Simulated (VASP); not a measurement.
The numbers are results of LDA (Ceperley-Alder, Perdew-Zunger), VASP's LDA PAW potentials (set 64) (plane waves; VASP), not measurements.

VASP input:

POSCAR:
```
Co
1
    1.2121468366    -2.0995001194    -0.0000000000
    1.2121468366     2.0995001194    -0.0000000000
    0.0000000000     0.0000000000     3.9089091821
Co
2
Direct
  0.3333330000   0.6666670000   0.2500000000
  0.6666670000   0.3333330000   0.7500000000
```

### KPOINTS
```
k-points along high-symmetry lines
10
Line-mode
Reciprocal
  0.000000   0.000000   0.000000 ! GAMMA
 -0.000000   0.500000   0.000000 ! M

 -0.000000   0.500000   0.000000 ! M
 -0.333333   0.666667   0.000000 ! K

 -0.333333   0.666667   0.000000 ! K
  0.000000   0.000000   0.000000 ! GAMMA

  0.000000   0.000000   0.000000 ! GAMMA
  0.000000   0.000000   0.500000 ! A

  0.000000   0.000000   0.500000 ! A
 -0.000000   0.500000   0.500000 ! L

 -0.000000   0.500000   0.500000 ! L
 -0.333333   0.666667   0.500000 ! H

 -0.333333   0.666667   0.500000 ! H
  0.000000   0.000000   0.500000 ! A

 -0.000000   0.500000   0.500000 ! L
 -0.000000   0.500000   0.000000 ! M

 -0.333333   0.666667   0.500000 ! H
 -0.333333   0.666667   0.000000 ! K
```

INCAR:
```
ALGO = Normal
EDIFF = 1E-7
ENCUT = 400
ICHARG = 11
ISMEAR = 0
ISPIN = 2
LASPH = T
LCHARG = F
LMAXMIX = 4
LORBIT = 11
LREAL = F
LWAVE = F
MAGMOM = 2*1.5
NELM = 100
PREC = Accurate
SIGMA = 0.05
SYSTEM = Co
```

POTCAR, in this order: Co (LDA.64 set). Program: vasp_std. Read from the step before: CHGCAR.

The resulting files:

**OUTCAR**
```
 ion  position               nearest neighbor table
   1  0.333  0.667  0.250-   2 2.40   2 2.40   2 2.40   2 2.40   2 2.40   2 2.40
   2  0.667  0.333  0.750-   1 2.40   1 2.40   1 2.40   1 2.40   1 2.40   1 2.40
  LATTYP: Found a hexagonal cell.
 ALAT       =     2.4242938569
 C/A-ratio  =     1.6123908291
 Subroutine PRICEL returns:
 Original cell was already a primitive cell.
 Subroutine GETGRP returns: Found 24 space group operations
The static configuration has the point symmetry D_3d.
 The point group associated with its full space group is D_6h.
The dynamic configuration has the point symmetry D_3d.
The overall configuration has the point symmetry D_3d.
 Subroutine INISYM returns: Found 24 space group operations
   k-points           NKPTS =     90   k-points in BZ     NKDIM =     90   number of bands    NBANDS=     15
   number of dos      NEDOS =    301   number of ions     NIONS =      2
   total plane-waves  NPLWV =   7168
   dimension x,y,z NGX =    16 NGY =   16 NGZ =   28
   dimension x,y,z NGXF=    32 NGYF=   32 NGZF=   56
   ions per type =               2
   PREC   = accura    normal or accurate (medium, high low for compatibility)
   ISTART =      0    job   : 0-new  1-cont  2-samecut
   ICHARG =     11    charge: 1-file 2-atom 10-const
   ISPIN  =      2    spin polarized calculation?
   LNONCOLLINEAR =      F non collinear calculations
   LSORBIT =      F    spin-orbit coupling
   INIWAV =      1    electr: 0-lowe 1-rand  2-diag
   ENCUT  =  400.0 eV  29.40 Ry    5.42 a.u.   3.95  3.95  6.37*2*pi/ulx,y,z
   NELM   =    100;   NELMIN=  2; NELMDL= -5     # of ELM steps
   EDIFF  = 0.1E-06   stopping-criterion for ELM
   LREAL  =      F    real-space projection
   NLSPLINE    = F    spline interpolate recip. space projectors
   LMAXMIX     =    4 max onsite mixed and CHGCAR
   VOSKOWN=      0    Vosko Wilk Nusair interpolation
   EDIFFG = 0.1E-05   stopping-criterion for IOM
   NSW    =      0    number of steps for IOM
   NBLOCK =      1;   KBLOCK =      1    inner block; outer block
   IBRION =     -1    ionic relax: 0-MD 1-quasi-New 2-CG
   NFREE  =      0    steps in history (QN), initial steepest desc. (CG)
   ISIF   =      2    stress and relaxation
...
```

File OSZICAR:
```
       N       E                     dE             d eps       ncg     rms          rms(c)
DAV:   1     0.667989016784E+02    0.66799E+02   -0.72212E+03  5520   0.139E+03
DAV:   2    -0.145950072667E+02   -0.81394E+02   -0.75338E+02  5428   0.237E+02
DAV:   3    -0.164248959344E+02   -0.18299E+01   -0.17918E+01  6765   0.485E+01
DAV:   4    -0.164580357855E+02   -0.33140E-01   -0.33132E-01  8009   0.490E+00
DAV:   5    -0.164582442595E+02   -0.20847E-03   -0.20847E-03  6837   0.384E-01
DAV:   6    -0.164582512343E+02   -0.69748E-05   -0.69746E-05  8079   0.434E-02
DAV:   7    -0.164582512645E+02   -0.30218E-07   -0.31182E-07  5740   0.356E-03
   1 F= -.16458251E+02 E0= -.16456300E+02  d E =-.390232E-02  mag=     2.9529
```

OUTCAR:
```



 magnetization (x)

# of ion       s       p       d       tot
------------------------------------------
    1       -0.012  -0.027   1.537   1.497
    2       -0.012  -0.027   1.537   1.497
--------------------------------------------------
tot         -0.025  -0.054   3.074   2.995
```
(Selected blocks of OUTCAR.)

File OUTCAR:
```
 val. band max:       11.0185304068   @ k =   0.0000   0.5000   0.0000

 cond. band min:      11.0693344556   @ k =   0.0000   0.0000   0.1667



 spin component 1

 k-point     1 :       0.0000    0.0000    0.0000
  band No.  band energies     occupation
      1       1.7845      1.00000
      2       5.7238      1.00000
      3       8.6255      1.00000
      4       8.6380      1.00000
      5       8.6380      1.00000
      6       9.0098      1.00000
      7       9.0098      1.00000
      8       9.4104      1.00000
      9       9.4104      1.00000
     10      10.7038      1.00000
     11      10.7038      1.00000
     12      11.1297      0.00150
     13      18.5048      0.00000
     14      33.8763      0.00000
     15      37.2343      0.00000

 k-point     2 :       0.0000    0.0556    0.0000
  band No.  band energies     occupation
      1       1.9004      1.00000
      2       5.7968      1.00000
      3       8.4612      1.00000
      4       8.6969      1.00000
      5       8.7845      1.00000
      6       8.9802      1.00000
      7       9.0615      1.00000
      8       9.3441      1.00000
      9       9.3722      1.00000
     10      10.0415      1.00000
     11      10.7212      1.00000
     12      11.9315      0.00000
     13      18.5190      0.00000
     14      33.2270      0.00000
     15      35.3443      0.00000

 k-point     3 :       0.0000    0.1111    0.0000
  band No.  band energies     occupation
      1       2.2424      1.00000
      2       6.0002      1.00000
      3       8.2571      1.00000
      4       8.8609      1.00000
      5       8.8679      1.00000
      6       8.9870      1.00000
      7       8.9900      1.00000
      8       9.2126      1.00000
      9       9.2680      1.00000
     10       9.5374      1.00000
     11      10.7646      1.00000
     12      13.0124      0.00000
     13      18.5659      0.00000
     14      31.1138      0.00000
...
```

The density is held fixed in this step and the k-points lie only along lines, so its total energy and stress have no physical meaning, and its occupations and magnetic moments aren't averages over the whole Brillouin zone. Co is a metal here: the printed valence band maximum and conduction band minimum are only the sampled levels on either side of the Fermi level, not the edges of a gap.

The compound is Co in the hcp structure. It was relaxed first, which changed the volume by -10 %.
